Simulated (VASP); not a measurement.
VASP runs on GaSe (space group P6_3/mmc) share one base input (PBE GGA, plane waves, VASP's PBE PAW potentials (set 64)) and change the settings named in each case.

**POSCAR**
```
GaSe
1
    3.8140680000     0.0000000000     0.0000000000
   -1.9070340000     3.3030800000     0.0000000000
    0.0000000000     0.0000000000    16.7073920000
Ga Se
4 4
Direct
  0.3333330000   0.6666670000   0.1761400000
  0.6666670000   0.3333330000   0.8238600000
  0.6666670000   0.3333330000   0.6761400000
  0.3333330000   0.6666670000   0.3238600000
  0.3333330000   0.6666670000   0.6061300000
  0.6666670000   0.3333330000   0.3938700000
  0.6666670000   0.3333330000   0.1061300000
  0.3333330000   0.6666670000   0.8938700000
```

### KPOINTS
```
Automatic mesh
0
Gamma
 5 5 1
0 0 0
```

**INCAR**
```
# general
SYSTEM  = GaSe
PREC    = Accurate
ENCUT   = 300
LREAL   = .FALSE.
LASPH   = .TRUE.

# electronic loop
EDIFF   = 1E-6
NELM    = 100
ALGO    = Normal
LMAXMIX = 4

# smearing
ISMEAR  = 0
SIGMA   = 0.01

# functional
GGA     = PE

# ions
ISIF    = 2

# output
LWAVE   = .FALSE.
LCHARG  = .FALSE.
```

POTCAR, in this order: Ga_d Se (PBE.64 set). Program: vasp_std.

| change | E (eV/atom) | P (GPa) |
|---|---|---|
| base run | -3.7828 | 0.45 |
| GGA = PS | -4.1376 | -2.05 |
| GGA_COMPAT = .FALSE., LNONCOLLINEAR = .TRUE., LSORBIT = .TRUE., MAGMOM = 0.0 0.0 0.0 0.0 0.0 0.0 0.0 0.0 0.0 0.0 0.0 0.0 0.0 0.0 0.0 0.0 0.0 0.0 0.0 0.0 0.0 0.0 0.0 0.0, program vasp_ncl | -3.7952 | 0.52 |
| KPOINTS 2×2×1 Γ-centred mesh | -3.3498 | 3.96 |
 Energies of different potentials or functionals have different zeros.

The structure comes from a computed database's GaSe entry. The cell was not relaxed at this level.
